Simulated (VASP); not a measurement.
VASP runs on Tl (hcp) share one base input (PBE GGA, plane waves, VASP's PBE PAW potentials (set 64)) and change the settings named in each case.

File POSCAR:
```
Tl
3.3721990
  0.4990503229  -0.8665731174   0.0000000000
  0.4990503229   0.8665731174   0.0000000000
  0.0000000000   0.0000000000   1.6719378068
Tl
2
Cart
  0.4990503229   0.2888582835   0.4179844517
  0.5109706390  -0.2888582835   1.2539533551
```

### INCAR
```
ALGO = Normal
EDIFF = 1E-6
ENCUT = 400
GGA = PE
ISIF = 2
ISMEAR = 1
LASPH = T
LCHARG = F
LMAXMIX = 4
LREAL = F
LWAVE = F
NELM = 100
PREC = Accurate
SIGMA = 0.1
SYSTEM = Tl
```

KPOINTS:
```
kpoints
0
gamma
 11 11 6
0 0 0
```

POTCAR, in this order: Tl_d (PBE.64 set). Program: vasp_std.

```csv
change,E(σ→0) (eV/atom),pressure (GPa)
base run,-2.1792,4.38
"ENCUT = 520, POTCAR Tl (PBE.64 set)",-2.2045,?
ENCUT = 520,-2.1791,4.41
ENCUT = 800,-2.1790,4.48
```

**Question.** Some entries are withheld; supply them.

**Answer.** 
- ENCUT = 520, POTCAR Tl (PBE.64 set), pressure (GPa): 4.17

Energies of different potentials or functionals have different zeros. Unless said otherwise, spin-orbit coupling is left out, though it shifts the bands of the heavy elements here.

Left out are runs that ran out of time, are held back, or changed the cell or the kind of run, fixed moments of cells without a moment, rows past the twelfth, gaps on odd meshes, pressures of charged cells and columns that move by less than the noise.

The compound is Tl in the hcp structure. The cell was not relaxed at this level, it is distorted from the ideal structure.
